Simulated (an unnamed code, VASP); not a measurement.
## AlP in two plane-wave programs

Aim: how closely do two programs agree when they are given the same cell, functional and k mesh? The cell is taken from a series of runs on this material, whose earlier steps may have relaxed, scaled, displaced or heated it; both programs get it as it stands.

Calculated with the unnamed code; plane waves, with VASP 6.6.1 beside it; HSE06.

## (1) Set-up

Symmetry: I-4m2, No. 119, tetragonal system. The conventional cell has a = 3.945 Å, b = 3.945 Å, c = 5.353 Å, α = 90.00°, β = 90.00°, γ = 90.00°. Nearest to P lie 4 Al at 2.38 Å. Nearest to Al lie 4 P at 2.38 Å. Farther neighbours are not listed.

## (2) the unnamed code: single point, HSE06

The unnamed code runs on its PAW soft_1 files.

With cell and atoms fixed, the geometry can't cause a difference; cores, projectors, grids and the points listed under the comparison can.

Input file input.yaml:

```yaml
crystal:
  lattice:
    - [3.9453753, 0.0, 0.0]
    - [0.0, 3.9453753, 0.0]
    - [0.0, 0.0, 5.3526888625]
  atoms:
    - { symbol: P, position: [0.5, 0.0, 0.75] }
    - { symbol: P, position: [0.0, 0.5, 0.25] }
    - { symbol: Al, position: [0.0, 0.0, 0.0] }
    - { symbol: Al, position: [0.5, 0.5, 0.5] }
kpoints:
  mp_grid: { grid: [5, 5, 4] }
scf:
  occupations: { method: fermi_dirac, width: 0.02 }
hamiltonian:
  xc: hse06
  pseudopotentials: { kind: paw, paw: { folder: soft_1 } }
basis:
  ecutwfc: 600
output:
  forces: true
  stress: true
```

On the command line:

```sh
$ dft run input.yaml --threads 4 --pin off --max-ram 18432MiB --backend cpu --events-out ev --progress --plain --runs-dir out
```

Numbers of over 12 decimals in the logs are rounded to 6 here.

The log of the run:

```text
Warning: output.stress: scf.convergence.dr2_threshold = 1e-7 eV (the SCF's general default) is looser than the 4e-10 eV advised for a printed stress (1e-10 eV for each atom of the cell: 4). What an SCF threshold leaves in a stress goes as its square root, and in the free energy as the threshold itself, and one threshold admits the most on a small cell: [figures from the program's tests cut] Set scf.convergence.dr2_threshold to 4e-10 eV or tighter. The threshold is an SCF's pass mark: one that does not reach it within its budget of iterations ends unconverged, or closes short of it on a stop that the run arms, and scf.convergence.dr2_threshold's page says what that costs each kind of run
Warning: output.stress: scf.exx.energy_threshold = 1e-6 eV is looser than the 4e-8 eV advised for a stress under a hybrid functional (1e-8 eV for each atom of the cell: 4). Every SCF of the exchange loop can meet its threshold on dr2 while the loop round them stops early: no threshold on dr2 bounds what that leaves in the stress. Set scf.exx.energy_threshold to 4e-8 eV or tighter. The threshold is the loop's pass mark: a loop that does not reach it within its budget of cycles ends unconverged, and scf.exx.energy_threshold's page has the law
Engine: dft, aarch64-unknown-linux-gnu
Pseudopotentials: kind: paw
Pseudopotential: P, paw, valence charge 5, recommended cutoff 420 eV (normal), soft_1/P.paw
Pseudopotential: Al, paw, valence charge 3, recommended cutoff 420 eV (normal), soft_1/Al.paw
Functional definition: HSE06
  parameter a = 0.25
  parameter omega = 0.11/bohr
  exchange = pbe_x - a*pbe_x_sr(omega) + a*exact_x_sr(omega)
  correlation = pbe_c
Crystal: 4 atoms, lattice volume = 83.320 Å³
Basis set: ecut = 600 eV, 2781 PW (Γ), exchange–correlation on 64×64×90 points (8 copies of the dense FFT grid, shifted against one another)
Bands: 12, of which v1, the nominal top of the filled ones, is band 8 counted from 1 (7 counted from 0)
Symmetry: 16 space group operations
Space group: I-4m2 (ITA 119), of the structure as read, at distance tolerance 4.4e-5 Å
k-points: 18 of 100 (time reversal used)
Non-local potential: P, projectors of the file, l = 0: 2, l = 1: 2, l = 2: 1
Non-local potential: Al, projectors of the file, l = 0: 2, l = 1: 2, l = 2: 1
PAW form: soft (Blöchl's): semilocal exchange-correlation on the pseudo side does not see the compensation charge
PAW frozen core: P, regenerated for the run's functional, and the local potential with it (the file was generated under x = pbe(κ = 0.804, μ = 0.219515), c = pbe(β = 0.066725))
PAW frozen core: Al, regenerated for the run's functional, and the local potential with it (the file was generated under x = pbe(κ = 0.804, μ = 0.219515), c = pbe(β = 0.066725))
PAW one-centre angular grid: P, 110 points (default); XC on 64 Gauss nodes
PAW one-centre angular grid: Al, 110 points (default); XC on 64 Gauss nodes
Initial density: superposition of atomic densities (chi_scale 0.1, normalization cell, long waves kept (reshape's long-wave potential 0.00 eV rms))
Initial wavefunctions: pseudopotential atomic-orbital guess
Functional: x = pbe(κ = 0.804, μ = 0.219515), c = pbe(β = 0.066725), warm-up for x = pbe(κ = 0.804, μ = 0.219515) + 0.25 (exact − pbe) at short range (hse, ω = 0.207870 Å⁻¹), c = pbe(β = 0.066725); HSE06 as pw.x's `hse` composes it (authors' and Libxc's form: `xc: wpbeh`)
SCF iter   1: F=—  HF=-2589.356172 eV  |F-HF|=—  |Δ(HF+E_count)|=         —  Δρ=4.35e-2  dr2=2.08e0  ethr=1.00e-1  ⟨swp⟩=4.9  Hψ=821  notcnv=0
preconditioner: auto → none  [insulator: Δε(μ)=1.935 eV  Ē_g=8.735 eV  σ=0.020 eV  W_gap=1.00  n_scr=14 (ndim 8)  ℏωp=16.3 eV  f_vac=0.000  D(μ)=0.00/eV (n_scr^D=0)]
iter 2 solved again at ethr=1.23e-3 eV; its pass at ethr=1.30e-2 eV (dr2=1.96e-1 eV) is discarded
SCF iter   2: F=—  HF=-2588.876102 eV  |F-HF|=—  |Δ(HF+E_count)|=   4.80e-1  Δρ=1.85e-2  dr2=2.01e-1  ethr=1.23e-3  ⟨swp⟩=3.8  Hψ=1051  notcnv=0  defer=11
SCF iter   3: F=—  HF=-2588.849582 eV  |F-HF|=—  |Δ(HF+E_count)|=   2.65e-2  Δρ=6.22e-3  dr2=2.37e-2  ethr=1.23e-3  ⟨swp⟩=2.3  Hψ=439  notcnv=0  defer=7
SCF iter   4: F=—  HF=-2588.848407 eV  |F-HF|=—  |Δ(HF+E_count)|=   1.17e-3  Δρ=5.22e-4  dr2=3.19e-4  ethr=1.48e-4  ⟨swp⟩=3.3  Hψ=479  notcnv=0  defer=20
SCF iter   5: F=-2588.848525 eV  HF=-2588.848531 eV  |F-HF|=5.77e-6  |Δ(HF+E_count)|=   1.24e-4  Δρ=1.27e-4  dr2=1.30e-5  ethr=2.00e-6  ⟨swp⟩=4.8  Hψ=757  notcnv=0  defer=15
SCF 1 stopped early in 5 iterations: F = -2588.848525 eV  dr2 = 1.30e-5
  greatest PAW one-centre occupation: 0.772 electrons in one spin orbital (limit 2), on the P atom at site 1 (counted from 0), in its partial waves of l = 0
Initial density: handed on by an earlier stage of this run
Initial wavefunctions: those handed on with the density
Functional: x = pbe(κ = 0.804, μ = 0.219515) + 0.25 (exact − pbe) at short range (hse, ω = 0.207870 Å⁻¹), c = pbe(β = 0.066725); HSE06 as pw.x's `hse` composes it (authors' and Libxc's form: `xc: wpbeh`)
Exchange kernel: α = 0.2500, screened, ω = 0.2079 Å⁻¹, Wigner–Seitz truncation, v(0) = 1045.4546 eV·Å³, q-mesh 5×5×4, nearest image of the exchange supercell L = 19.73 Å, pair-density grid 24×24×30, without the augmentation charges, whose exchange is taken in its separable form by FFT convolution over the k-point mesh (sized by the pseudopotential files, 32×32×45 at the most), smooth part of the exact exchange by density-matrix convolution
Frozen-core exchange: fock
SCF iter   1: F=—  HF=-2590.866014 eV  |F-HF|=—  |Δ(HF+E_count)|=         —  Δρ=2.50e-3  dr2=4.66e-3  ethr=8.13e-7  ⟨swp⟩=8.8  Hψ=1340  notcnv=0
preconditioner: auto → none  [insulator: Δε(μ)=2.006 eV  Ē_g=9.745 eV  σ=0.020 eV  W_gap=1.00  n_scr=14 (ndim 8)  ℏωp=16.3 eV  f_vac=0.000  D(μ)=0.00/eV (n_scr^D=0)]
SCF iter   2: F=—  HF=-2590.863818 eV  |F-HF|=—  |Δ(HF+E_count)|=   2.20e-3  Δρ=8.85e-4  dr2=1.27e-3  ethr=8.13e-7  ⟨swp⟩=4.4  Hψ=786  notcnv=0
SCF iter   3: F=—  HF=-2590.863520 eV  |F-HF|=—  |Δ(HF+E_count)|=   2.97e-4  Δρ=2.24e-4  dr2=4.98e-4  ethr=8.13e-7  ⟨swp⟩=4.0  Hψ=625  notcnv=0
SCF iter   4: F=—  HF=-2590.868542 eV  |F-HF|=—  |Δ(HF+E_count)|=   5.02e-3  Δρ=3.97e-4  dr2=1.29e-4  ethr=1.50e-7  ⟨swp⟩=5.1  Hψ=908  notcnv=0
SCF iter   5: F=—  HF=-2590.868498 eV  |F-HF|=—  |Δ(HF+E_count)|=   4.36e-5  Δρ=6.24e-5  dr2=1.91e-5  ethr=1.50e-7  ⟨swp⟩=3.9  Hψ=521  notcnv=0
SCF iter   6: F=-2590.868611 eV  HF=-2590.868613 eV  |F-HF|=2.27e-6  |Δ(HF+E_count)|=   1.15e-4  Δρ=7.86e-5  dr2=4.96e-6  ethr=2.82e-8  ⟨swp⟩=4.4  Hψ=655  notcnv=0
SCF 2 stopped early in 6 iterations: F = -2590.868611 eV  dr2 = 4.96e-6
  greatest PAW one-centre occupation: 0.766 electrons in one spin orbital (limit 2), on the P atom at site 1 (counted from 0), in its partial waves of l = 0
hybrid outer 1: dexx = +5.837e-3 eV, tail = 1.15e-5 eV
Exchange kernel: α = 0.2500, screened, ω = 0.2079 Å⁻¹, Wigner–Seitz truncation, v(0) = 1045.4546 eV·Å³, q-mesh 5×5×4, nearest image of the exchange supercell L = 19.73 Å, pair-density grid 24×24×30, without the augmentation charges, whose exchange is taken in its separable form by FFT convolution over the k-point mesh (sized by the pseudopotential files, 32×32×45 at the most), smooth part of the exact exchange by density-matrix convolution
Frozen-core exchange: fock
SCF iter   1: F=—  HF=-2590.868577 eV  |F-HF|=—  |Δ(HF+E_count)|=         —  Δρ=1.69e-5  dr2=2.32e-7  ethr=3.58e-7  ⟨swp⟩=5.7  Hψ=601  notcnv=0
preconditioner: auto → none  [insulator: Δε(μ)=2.041 eV  Ē_g=9.756 eV  σ=0.020 eV  W_gap=1.00  n_scr=14 (ndim 8)  ℏωp=16.3 eV  f_vac=0.000  D(μ)=0.00/eV (n_scr^D=0)]
SCF iter   2: F=-2590.868577 eV  HF=-2590.868577 eV  |F-HF|=1.72e-9  |Δ(HF+E_count)|=   7.11e-8  Δρ=2.86e-6  dr2=9.82e-9  ethr=1.42e-9  ⟨swp⟩=3.2  Hψ=457  notcnv=0
SCF 3 converged in 2 iterations: F = -2590.868577 eV  dr2 = 9.82e-9
  Residual-converged pass: ⟨swp⟩=4.0  Hψ=595  notcnv=0  max |occ|·‖R‖ = 2.4e-6 eV (tolerance 2.4e-6 eV)  dr2=1.02e-8  dr2_onsite=8.33e-11  max |Δocc| = 0.0e0
hybrid outer 2: dexx = +4.787e-8 eV, tail = 1.99e-8 eV, Δε = 9.85e-4 eV (about 1.11e-4 eV left of the loop's levels)
hybrid SCF converged: 2 outer / 8 inner (+5 warm-up), last move |dexx| = 4.79e-8 eV, tail = 1.99e-8 eV
Stability not checked: this state was not tested for a lower state beside it, because the functional holds exact exchange (a hybrid, or Hartree-Fock), whose exchange loop this test does not read (fock_operator; see scf.lower_state_search)
Free energy (F): -2590.868577 eV
Frozen-core exchange: fock
Harris-Foulkes:  -2590.868577 eV  (|F-HF|=1.72e-9)
Internal energy: -2590.868577 eV  (E = F + TS)
E sigma→0 (E₀):  -2590.868577 eV
Fermi energy:    5.494263 eV
--- Per-component energies (eV) ---
  E_band       = -7.775081
  E_kinetic    = 183.564085
  E_local      = -159.071787  (includes V_loc(G=0)·N_el)
  E_nonlocal   = 82.902873
  E_hartree    = 51.149185
  E_xc         = -180.253737
  E_vxc        = -147.550244  (∫ρ·V_xc dr)
  E_exx        = -23.601558  (= α·E_x^exact, valence–valence)
  E_paw        = -2074.342992  (= ΣΔE_a)
  E_vpaw       = -22.714966  (= ΣTr[D̂ρ^β])
  E_aug_tail   = 0.000002  (compensation charges beyond the density's cutoff)
  E_ewald      = -470.973642
  E_core_change = -0.241000  (= ΣΔE_core)
  E_smearing   = -0.000000  (= −TS)
  E_closure    = -0.000006  (closes the sum)
  Σ components = -2590.868577   (vs F -2590.868577, Δ=0.00e0)
--- Forces (eV/Å), atoms counted from 1 ---
  atom   1  P      0.00000000    -0.00000000    -0.00000000
  atom   2  P      0.00000000    -0.00000000    -0.00000000
  atom   3  Al    -0.00000000     0.00000000     0.00000000
  atom   4  Al    -0.00000000    -0.00000000     0.00000000
  max |Σ_I F_I| component: 2.78e-17 eV/Å
--- Stress (GPa, compression-positive) ---
       -2.223900       0.000000      -0.000000
        0.000000      -2.223900       0.000000
       -0.000000       0.000000       0.275796
  P = ⅓ Tr σ = -1.3907 GPa (-13.907 kbar)
--- Band table (eV; the first three rows and the last of 18) ---
  k-point 0: bands = ["-8.2631", "-5.6501", "-1.2086", "1.8824", "1.8824", "4.2779", "4.2779", "4.4737", "6.5148", "7.3289"]
  k-point 1: bands = ["-8.0030", "-6.2543", "-0.3647", "2.1303", "2.1303", "3.2856", "3.7554", "3.7554", "6.9124", "7.8343"]
  k-point 2: bands = ["-7.2667", "-7.2667", "1.3684", "1.3684", "2.8263", "2.8263", "2.8263", "2.8263", "7.8656", "7.8656"]
  k-point 17: bands = ["-5.9183", "-5.9183", "-0.9697", "-0.9697", "0.7565", "0.7565", "2.1512", "2.1512", "9.4066", "9.4066"]
  guard bands above this table: 2 of the run's 12 bands. The solve was not asked for them (output.publish_guard_bands: true or output.eigenvalues: true publishes all)
```

Together with a second run for the bands (not shown), it took 8 min on 4 threads of Arm Neoverse V1, shared host.

The run ends at a pressure of -1.39 GPa.

(Part 1 of 2 ends here.)

[Lines on the potential files, build, host, timing and source positions are cut from VASP's logs without a mark.]

[Logs are printed without paths, hosts, clocks, repeated set-up lines and the standing remarks that a program may print on its own settings, such as how far it seeks lower states.]

[Hosts, paths, dates, database ids (printed as entryN), source tags and the programs' standing remarks are cut or masked in the printed files.]

[VASP runs that did not converge can be left out without a line of their own.]
